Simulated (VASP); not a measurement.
# A VASP study of TlNi2S2 (LDA + U): structure first, properties next, part 4 of 13

Wanted: the relaxed cell of TlNi2S2 and its properties. The start is a cell from a database of measured crystal structures.

VASP 6.6.1, plane waves and PAW; the level of theory is named at each step.

Still holding for the runs below: The k-mesh is coarse for a metal.

So far. Step 3 (Magnetic order: antiferromagnetic within the cell): The energy lies +22.6 meV an atom from the first pattern. The run ends antiferromagnetic with a largest moment of 0.97 μB, and the mesh shows no gap. Step 4 (Magnetic order: antiferromagnetic, q = (0, 0, 1/2)): The energy lies +1.2 meV an atom from the first pattern. The run ends antiferromagnetic with a largest moment of 0.86 μB, and the mesh shows no gap.

## 5. Magnetic order: antiferromagnetic, q = (1/2, 1/2, 1/2)

Level of this step: LDA, DFT+U (Ni d 5 eV), spin-polarised from an antiferromagnetic start; plane waves and PAW (Tl_d, Ni, S) (VASP).

Next, a pattern with opposite moments, which needs a doubled cell; q is given in the reciprocal vectors of the primitive cell.

Contents of INCAR:

```
SYSTEM = TlNi2S2
PREC = Accurate
ENCUT = 400
EDIFF = 1E-06
NELM = 100
ISMEAR = 0
SIGMA = 0.05
LREAL = .FALSE.
ALGO = Normal
GGA = CA
NBANDS = 60
ISPIN = 2
MAGMOM = 0 0 1 -1 1 -1 0 0 0 0
LDAU = .TRUE.
LDAUTYPE = 2
LDAUL = -1 2 -1
LDAUU = 0 5 0
LDAUJ = 0 0 0
LDAUPRINT = 1
LASPH = .TRUE.
LMAXMIX = 4
LORBIT = 11
LWAVE = .FALSE.
LCHARG = .FALSE.
KPAR = 8
ISIF = 2
```

Contents of POSCAR:

```
TlNi2S2
1.0
    3.7920000000      3.7920000000      0.0000000000
   -3.7920000000      3.7920000000      0.0000000000
    1.8960000000      1.8960000000      6.3850000000
Tl Ni S
2 4 4
Direct
    0.0000000000      0.0000000000      0.0000000000
    0.5000000000      0.5000000000      0.0000000000
    0.5000000000      0.7500000000      0.5000000000
    0.0000000000      0.2500000000      0.5000000000
    0.0000000000      0.7500000000      0.5000000000
    0.5000000000      0.2500000000      0.5000000000
    0.6400000000      0.0000000000      0.7200000000
    0.1400000000      0.5000000000      0.7200000000
    0.8600000000      0.5000000000      0.2800000000
    0.3600000000      0.0000000000      0.2800000000
```

Contents of KPOINTS:

```
Automatic mesh
0
Gamma
5 4 5
0 0 0
```

PAW data sets: Tl_d, Ni and S (LDA family, release 64).

The run is started by

```sh
mpirun -np 8 vasp_std
```

The log of the run:

```text
[... set-up lines as in an earlier step ...]
 entering main loop
       N       E                     dE             d eps       ncg     rms          rms(c)
DAV:   1     0.680872623550E+03    0.68087E+03   -0.34325E+04  6480   0.133E+03
DAV:   2     0.382494349643E+02   -0.64262E+03   -0.61190E+03  6500   0.344E+02
DAV:   3    -0.386810628357E+02   -0.76930E+02   -0.73867E+02  7200   0.133E+02
DAV:   4    -0.426202312923E+02   -0.39392E+01   -0.38900E+01  7584   0.280E+01
DAV:   5    -0.427348128921E+02   -0.11458E+00   -0.11438E+00  7756   0.517E+00    0.205E+01
DAV:   6    -0.432362230487E+02   -0.50141E+00   -0.20510E+01  8084   0.544E+01    0.193E+01
DAV:   7    -0.411283729398E+02    0.21079E+01   -0.90991E+00  7724   0.472E+01    0.785E+00
DAV:   8    -0.413758345671E+02   -0.24746E+00   -0.18579E+00  8952   0.725E+00    0.508E+00
DAV:   9    -0.415378470399E+02   -0.16201E+00   -0.70152E-01  9184   0.614E+00    0.372E+00
DAV:  10    -0.416405441750E+02   -0.10270E+00   -0.21289E-01  9324   0.269E+00    0.372E+00
DAV:  11    -0.414846391019E+02    0.15591E+00   -0.22026E-01  9044   0.308E+00    0.356E+00
DAV:  12    -0.411932847625E+02    0.29135E+00   -0.11863E+00 10340   0.648E+00    0.319E+00
DAV:  13    -0.409727146943E+02    0.22057E+00   -0.76561E+00 10344   0.145E+01    0.492E+00
DAV:  14    -0.412044359304E+02   -0.23172E+00   -0.40920E+00  9448   0.116E+01    0.546E+00
DAV:  15    -0.413111160041E+02   -0.10668E+00   -0.27158E-01  8976   0.288E+00    0.587E+00
DAV:  16    -0.413135596259E+02   -0.24436E-02   -0.18188E-02  7248   0.992E-01    0.594E+00
DAV:  17    -0.413203414010E+02   -0.67818E-02   -0.98376E-02 10296   0.321E+00    0.554E+00
DAV:  18    -0.412979562657E+02    0.22385E-01   -0.34412E-01 10324   0.560E+00    0.540E+00
DAV:  19    -0.412598299516E+02    0.38126E-01   -0.57593E-01 10100   0.858E+00    0.484E+00
DAV:  20    -0.411703750578E+02    0.89455E-01   -0.50063E-01  9508   0.794E+00    0.290E+00
DAV:  21    -0.413218493955E+02   -0.15147E+00   -0.41898E+00 10336   0.102E+01    0.220E+00
DAV:  22    -0.419391728001E+02   -0.61732E+00   -0.55669E+00 10536   0.137E+01    0.409E+00
DAV:  23    -0.419872788461E+02   -0.48106E-01   -0.42596E-01  7896   0.342E+00    0.413E+00
DAV:  24    -0.419898848728E+02   -0.26060E-02   -0.22938E-02  7308   0.881E-01    0.405E+00
DAV:  25    -0.419839005450E+02    0.59843E-02   -0.37803E-03 10160   0.624E-01    0.395E+00
DAV:  26    -0.419749072945E+02    0.89933E-02   -0.21231E-03  8548   0.340E-01    0.390E+00
DAV:  27    -0.418799998627E+02    0.94907E-01   -0.39998E-02 10140   0.176E+00    0.356E+00
DAV:  28    -0.417830767751E+02    0.96923E-01   -0.27583E-02  9688   0.143E+00    0.339E+00
DAV:  29    -0.418847377277E+02   -0.10166E+00   -0.41327E-02  9720   0.169E+00    0.345E+00
DAV:  30    -0.419291827090E+02   -0.44445E-01   -0.18426E-02  9656   0.153E+00    0.312E+00
[...]
DAV:  43    -0.422013824249E+02   -0.17665E-02   -0.62978E-03 10624   0.734E-01    0.930E-02
DAV:  44    -0.422008749759E+02    0.50745E-03   -0.31215E-03  9720   0.499E-01    0.960E-02
DAV:  45    -0.422011870519E+02   -0.31208E-03   -0.33687E-04  8868   0.224E-01    0.775E-02
DAV:  46    -0.422010360662E+02    0.15099E-03   -0.91784E-05  8736   0.877E-02    0.970E-02
DAV:  47    -0.422015042485E+02   -0.46818E-03   -0.16171E-03  9752   0.374E-01    0.557E-02
DAV:  48    -0.422015278798E+02   -0.23631E-04   -0.17209E-04  7272   0.971E-02    0.307E-02
DAV:  49    -0.422015346905E+02   -0.68107E-05   -0.10210E-05  6896   0.227E-02    0.239E-02
DAV:  50    -0.422015383953E+02   -0.37048E-05   -0.11733E-06  4008   0.938E-03    0.212E-02
DAV:  51    -0.422015370403E+02    0.13550E-05   -0.54258E-06  5672   0.262E-02    0.157E-02
DAV:  52    -0.422015409364E+02   -0.38961E-05   -0.15980E-06  3596   0.185E-02    0.116E-02
DAV:  53    -0.422015463130E+02   -0.53765E-05   -0.11158E-05  6728   0.308E-02    0.545E-03
DAV:  54    -0.422015468029E+02   -0.48992E-06   -0.34752E-06  5720   0.108E-02
   1 F= -.42201547E+02 E0= -.42198555E+02  d E =-.598285E-02  mag=     0.0000
```

It took 4.7 min on 8 MPI ranks of AMD EPYC 7R43, shared host; peak memory 3.2 GiB.

OUTCAR, selected parts (step 5):

```text
   k-points           NKPTS =     27   k-points in BZ     NKDIM =     27   number of bands    NBANDS=     60

   ENCUT  =  400.0 eV  29.40 Ry    5.42 a.u.   8.75  8.75 11.29*2*pi/ulx,y,z

   NELECT =      90.0000    total number of electrons

atom =   3  type =  2  l = 2

 onsite density matrix

spin component  1

  0.9471  0.0000 -0.0010 -0.0000  0.0000
  0.0000  0.9477 -0.0000 -0.0214 -0.0000
 -0.0010 -0.0000  0.9495  0.0000 -0.0000
 -0.0000 -0.0214  0.0000  0.9477  0.0000
  0.0000 -0.0000 -0.0000  0.0000  0.9370

spin component  2

  0.9300 -0.0000  0.0057  0.0000 -0.0000
 -0.0000  0.5112 -0.0000  0.3549  0.0000
  0.0057 -0.0000  0.9458  0.0000  0.0000
  0.0000  0.3549  0.0000  0.5112 -0.0000
 -0.0000  0.0000  0.0000 -0.0000  0.9100

 occupancies and eigenvectors

  o =  0.1563  v =  0.0000  0.0000  0.0000  0.0000  0.0000  0.0000 -0.7071  0.0000  0.7071 -0.0000      0.0000  0.0000  0.0000  0.0000  0.0000  0.0000  0.0000  0.0000  0.0000  0.0000
  o =  0.8661  v =  0.0000  0.0000  0.0000  0.0000  0.0000  0.0000 -0.7071 -0.0000 -0.7071  0.0000      0.0000  0.0000  0.0000  0.0000  0.0000  0.0000  0.0000  0.0000  0.0000  0.0000
  o =  0.9100  v =  0.0000  0.0000  0.0000  0.0000  0.0000  0.0000 -0.0000 -0.0000 -0.0000 -1.0000      0.0000  0.0000  0.0000  0.0000  0.0000  0.0000  0.0000  0.0000  0.0000  0.0000
  o =  0.9264  v = -0.0000  0.7071 -0.0000  0.7071  0.0000  0.0000  0.0000  0.0000  0.0000  0.0000      0.0000  0.0000  0.0000  0.0000  0.0000  0.0000  0.0000  0.0000  0.0000  0.0000
  o =  0.9281  v =  0.0000  0.0000  0.0000  0.0000  0.0000 -0.9515  0.0000  0.3077  0.0000 -0.0000      0.0000  0.0000  0.0000  0.0000  0.0000  0.0000  0.0000  0.0000  0.0000  0.0000
  o =  0.9370  v =  0.0000 -0.0000  0.0000 -0.0000  1.0000  0.0000  0.0000  0.0000  0.0000  0.0000      0.0000  0.0000  0.0000  0.0000  0.0000  0.0000  0.0000  0.0000  0.0000  0.0000
  o =  0.9467  v = -0.9401 -0.0000 -0.3409 -0.0000  0.0000  0.0000  0.0000  0.0000  0.0000  0.0000      0.0000  0.0000  0.0000  0.0000  0.0000  0.0000  0.0000  0.0000  0.0000  0.0000
  o =  0.9477  v =  0.0000  0.0000  0.0000  0.0000  0.0000  0.3077  0.0000  0.9515  0.0000 -0.0000      0.0000  0.0000  0.0000  0.0000  0.0000  0.0000  0.0000  0.0000  0.0000  0.0000
  o =  0.9498  v = -0.3409 -0.0000  0.9401  0.0000 -0.0000  0.0000  0.0000  0.0000  0.0000  0.0000      0.0000  0.0000  0.0000  0.0000  0.0000  0.0000  0.0000  0.0000  0.0000  0.0000
  o =  0.9691  v = -0.0000  0.7071  0.0000 -0.7071  0.0000  0.0000  0.0000  0.0000  0.0000  0.0000      0.0000  0.0000  0.0000  0.0000  0.0000  0.0000  0.0000  0.0000  0.0000  0.0000

atom =   4  type =  2  l = 2

 onsite density matrix

spin component  1

  0.9300 -0.0000  0.0057  0.0000 -0.0000
 -0.0000  0.5112 -0.0000  0.3549 -0.0000
  0.0057 -0.0000  0.9458  0.0000  0.0000
  0.0000  0.3549  0.0000  0.5112 -0.0000
 -0.0000 -0.0000  0.0000 -0.0000  0.9100

spin component  2

  0.9471 -0.0000 -0.0010 -0.0000  0.0000
 -0.0000  0.9477 -0.0000 -0.0214 -0.0000
 -0.0010 -0.0000  0.9495 -0.0000  0.0000
 -0.0000 -0.0214 -0.0000  0.9477  0.0000
  0.0000 -0.0000  0.0000  0.0000  0.9370

 occupancies and eigenvectors

  o =  0.1563  v = -0.0000 -0.7071  0.0000  0.7071 -0.0000  0.0000  0.0000  0.0000  0.0000  0.0000      0.0000  0.0000  0.0000  0.0000  0.0000  0.0000  0.0000  0.0000  0.0000  0.0000
  o =  0.8661  v = -0.0000 -0.7071  0.0000 -0.7071  0.0000  0.0000  0.0000  0.0000  0.0000  0.0000      0.0000  0.0000  0.0000  0.0000  0.0000  0.0000  0.0000  0.0000  0.0000  0.0000
  o =  0.9100  v =  0.0000  0.0000 -0.0000  0.0000  1.0000  0.0000  0.0000  0.0000  0.0000  0.0000      0.0000  0.0000  0.0000  0.0000  0.0000  0.0000  0.0000  0.0000  0.0000  0.0000
  o =  0.9264  v =  0.0000  0.0000  0.0000  0.0000  0.0000  0.0000  0.7071 -0.0000  0.7071 -0.0000      0.0000  0.0000  0.0000  0.0000  0.0000  0.0000  0.0000  0.0000  0.0000  0.0000
[...]
o =  0.9100  v =  0.0000 -0.0000 -0.0000 -0.0000 -1.0000  0.0000  0.0000  0.0000  0.0000  0.0000      0.0000  0.0000  0.0000  0.0000  0.0000  0.0000  0.0000  0.0000  0.0000  0.0000
  o =  0.9264  v =  0.0000  0.0000  0.0000  0.0000  0.0000  0.0000 -0.7071  0.0000 -0.7071  0.0000      0.0000  0.0000  0.0000  0.0000  0.0000  0.0000  0.0000  0.0000  0.0000  0.0000
  o =  0.9281  v =  0.9515 -0.0000 -0.3077 -0.0000  0.0000  0.0000  0.0000  0.0000  0.0000  0.0000      0.0000  0.0000  0.0000  0.0000  0.0000  0.0000  0.0000  0.0000  0.0000  0.0000
  o =  0.9370  v =  0.0000  0.0000  0.0000  0.0000  0.0000  0.0000 -0.0000  0.0000 -0.0000 -1.0000      0.0000  0.0000  0.0000  0.0000  0.0000  0.0000  0.0000  0.0000  0.0000  0.0000
  o =  0.9467  v =  0.0000  0.0000  0.0000  0.0000  0.0000 -0.9401 -0.0000 -0.3409 -0.0000 -0.0000      0.0000  0.0000  0.0000  0.0000  0.0000  0.0000  0.0000  0.0000  0.0000  0.0000
  o =  0.9477  v = -0.3077 -0.0000 -0.9515 -0.0000  0.0000  0.0000  0.0000  0.0000  0.0000  0.0000      0.0000  0.0000  0.0000  0.0000  0.0000  0.0000  0.0000  0.0000  0.0000  0.0000
  o =  0.9498  v =  0.0000  0.0000  0.0000  0.0000  0.0000  0.3409  0.0000 -0.9401 -0.0000 -0.0000      0.0000  0.0000  0.0000  0.0000  0.0000  0.0000  0.0000  0.0000  0.0000  0.0000
  o =  0.9691  v =  0.0000  0.0000  0.0000  0.0000  0.0000 -0.0000  0.7071  0.0000 -0.7071  0.0000      0.0000  0.0000  0.0000  0.0000  0.0000  0.0000  0.0000  0.0000  0.0000  0.0000

 E-fermi :   5.8497

 spin component 1
 k-point     1 :       0.0000    0.0000    0.0000
  band No.  band energies     occupation
    ...
     40       4.1415      1.00000
     41       4.2333      1.00000
     42       4.3021      1.00000
     43       4.7254      1.00000
     44       5.0963      1.00000
     45       6.0064      0.00000
     46       6.0805      0.00000
     47       6.3415      0.00000
     48       7.6401      0.00000
     49       7.8044      0.00000
    ...

 k-point     2 :       0.2000    0.0000    0.0000
  band No.  band energies     occupation
    ...
     41       4.4413      1.00000
     42       4.5648      1.00000
     43       4.9001      1.00000
     44       4.9832      1.00000
     45       5.7459      0.99834
     46       6.0489      0.00000
     47       6.6841      0.00000
     48       7.8182      0.00000
     49       7.9947      0.00000
     50       8.1363      0.00000
    ...

  Total       -9.2786123     -9.2786123     -7.4398622     -0.1710352     -0.0000000      0.0000000
  in kB      -80.9591719    -80.9591719    -64.9154273     -1.4923425     -0.0000000      0.0000000
  external PRESSURE =     -75.6112570 kB  Pullay stress =       0.0000000 kB

 POSITION                                       TOTAL-FORCE (eV/Angst)
 -----------------------------------------------------------------------------------
      0.00000      0.00000      0.00000         0.000000      0.000000      0.000000
      0.00000      3.79200      0.00000         0.000000      0.000000      0.000000
      0.00000      5.68800      3.19250         0.000000      0.000000      0.000000
      0.00000      1.89600      3.19250        -0.000000     -0.000000      0.000000
     -1.89600      3.79200      3.19250        -0.000000     -0.000000      0.000000
      1.89600      3.79200      3.19250        -0.000000     -0.000000      0.000000
      3.79200      3.79200      4.59720        -0.000000     -0.000000     -1.185654
     -0.00000      3.79200      4.59720        -0.000000     -0.000000     -1.185654
      1.89600      5.68800      1.78780         0.000000      0.000000      1.185654
      1.89600      1.89600      1.78780         0.000000      0.000000      1.185654
 -----------------------------------------------------------------------------------
    total drift:                               -0.000000      0.000000      0.000000

  FREE ENERGIE OF THE ION-ELECTRON SYSTEM (eV)
  ---------------------------------------------------
  free  energy   TOTEN  =       -42.2015468029 eV

  energy  without entropy=      -42.1955639493  energy(sigma->0) =      -42.19855538

 magnetization (x)
# of ion       s       p       d       tot
------------------------------------------
    1        0.000   0.000   0.000   0.000
    2        0.000   0.000   0.000   0.000
    3        0.004   0.012   0.921   0.937
    4       -0.004  -0.012  -0.921  -0.937
    5        0.004   0.012   0.921   0.937
    6       -0.004  -0.012  -0.921  -0.937
    7        0.000   0.000   0.000   0.000
    8        0.000   0.000   0.000   0.000
    9        0.000   0.000   0.000   0.000
   10        0.000   0.000   0.000   0.000
--------------------------------------------------
tot          0.000   0.000  -0.000  -0.000

[... 15 further parts left out ...]
```

At this level the cell is under a tension of 7.6 GPa, so at these settings it is away from equilibrium.

This step gave:

```
SCF cycles              : 54
irreducible k-points    : 27
symmetry operations     : 8
free energy (TOTEN)     : -42.20 eV
energy at zero smearing : -42.20 eV
Fermi energy            : 5.850 eV
pressure                : -7.561 GPa
```

Spin moment in the PAW sphere by atom:

| atom | spin moment in the PAW sphere (μB) |
| --- | --- |
| Tl1 | 0.000 |
| Tl2 | 0.000 |
| Ni3 | 0.937 |
| Ni4 | -0.937 |
| Ni5 | 0.937 |
| Ni6 | -0.937 |
| S7 | 0.000 |
| S8 | 0.000 |
| S9 | 0.000 |
| S10 | 0.000 |

Force by atom:

| atom | x (eV/Å) | y (eV/Å) | z (eV/Å) | size |
| --- | --- | --- | --- | --- |
| Tl1 | 0.00 | 0.00 | 0.00 | 0.00 |
| Tl2 | 0.00 | 0.00 | 0.00 | 0.00 |
| Ni3 | 0.00 | 0.00 | 0.00 | 0.00 |
| Ni4 | 0.00 | 0.00 | 0.00 | 0.00 |
| Ni5 | 0.00 | 0.00 | 0.00 | 0.00 |
| Ni6 | 0.00 | 0.00 | 0.00 | 0.00 |
| S7 | 0.00 | 0.00 | -1.19 | 1.19 |
| S8 | 0.00 | 0.00 | -1.19 | 1.19 |
| S9 | 0.00 | 0.00 | 1.19 | 1.19 |
| S10 | 0.00 | 0.00 | 1.19 | 1.19 |

The energy lies -37.3 meV an atom from the first pattern. The run ends antiferromagnetic with a largest moment of 0.94 μB, and the mesh shows no gap.

[end of part 4 of 13]

[Lines on the potential files, build, host, timing and source positions are cut from VASP's logs without a mark.]

[Logs are printed without paths, hosts, clocks, repeated set-up lines and the standing remarks that a program may print on its own settings, such as how far it seeks lower states.]

[Hosts, paths, dates, database ids (printed as entryN), source tags and the programs' standing remarks are cut or masked in the printed files.]

[A measured line is paired with the nearest computed mode of its activity, which favours agreement.]

[In band tables of VASP the shares of atoms and orbitals are scaled to a sum of 1 inside the atoms' spheres.]
